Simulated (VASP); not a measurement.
PbO₂ (rutile) is relaxed at rising pressure, each step from the one before. Symmetry mostly holds the structure type, and other phases were not tried. The k-mesh and the smearing change between 10 and 20 GPa, which can leave a small step in the series.

Here is the system:

```xyz
6
Lattice="4.9934 0.0000 0.0000 0.0000 4.9934 0.0000 0.0000 0.0000 3.4137" Properties=species:S:1:pos:R:3 pbc="T T T"
Pb     0.0000     0.0000     0.0000
Pb     2.4967     2.4967     1.7069
O      1.5358     1.5358     0.0000
O      4.0325     0.9609     1.7069
O      0.9609     4.0325     1.7069
O      3.4576     3.4576     0.0000
```

The numbers are results of PBEsol GGA, VASP's PBE PAW potentials (set 64) (plane waves; VASP), not measurements. Settings: 620 eV cut-off, Γ-centred meshes, Gaussian smearing of 0.05 eV up to 10 GPa and first-order Methfessel-Paxton smearing of 0.1 eV from 20 GPa, potentials Pb_d O.

Unless said otherwise, spin-orbit coupling is left out, though it shifts the bands of the heavy elements here.

| P (GPa) | V (Å³/atom) | H − H(0) (eV/atom) | space group | k-mesh |
|---|---|---|---|---|
| 0 | 14.19 | 0.000 | P4_2/mnm | 5×5×7 |
| 5 | [?] | [?] | P4_2/mnm | 5×5×7 |
| 10 | [?] | [?] | P4_2/mnm | 5×5×7 |
| 20 | 12.65 | 1.669 | P4_2/mnm | 7×7×9 |
| 30 | 12.15 | 2.443 | P4_2/mnm | 7×7×9 |
| 45 | 11.54 | 3.552 | P4_2/mnm | 7×7×9 |

**Question.** What belongs in the gaps?

**Answer.** 
- 5, V (Å³/atom): 13.72
- 5, H − H(0) (eV/atom): 0.436
- 10, V (Å³/atom): 13.31
- 10, H − H(0) (eV/atom): 0.858

Pressures at which the relaxation failed are left out.

The compound is PbO2 in the rutile structure.
